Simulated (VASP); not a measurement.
# Rb2Al: single point with PBE

Rb2Al, a sheet with vacuum:

```
Rb Al
1.0
     6.99681    0.00000    0.00000
    -3.49840    6.05941    0.00000
     0.00000    0.00000   23.80000
Rb Al
2 1
Direct
  0.66667 0.33333 0.29412
  0.33333 0.66667 0.29412
  0.00000 0.00000 0.29412
```

The cell was built by a generator and needn't be a form met in nature.

```
Program             : VASP 6.6.1
Task                : single point
Functional          : PBE
Potentials or basis : VASP PAW PBE potentials, release 64 (Rb_sv, Al)
Cutoff              : 520 eV
k mesh              : 3 × 3 × 1
Occupations         : gaussian, width 0.1 eV
Spin                : no spin polarisation
```

```
Band gap on the k mesh : none (metal or under the smearing width)
```

Levels at points of the mesh, in eV from the Fermi level:
```csv
k point,band 7,band 8,band 9,band 10,band 11,band 12,band 13,band 14,band 15,band 16
"(0.00, 0.00, 0.00)",-12.76,-12.76,-4.51,-0.03,-0.03,-0.03,0.52,2.04,2.10,2.55
```

It took 2.9 min on 1 thread of Intel(R) Xeon(R) Platinum 8375C CPU @ 2.90GHz (Ice Lake) (shared host), peak memory 0.91 GiB.
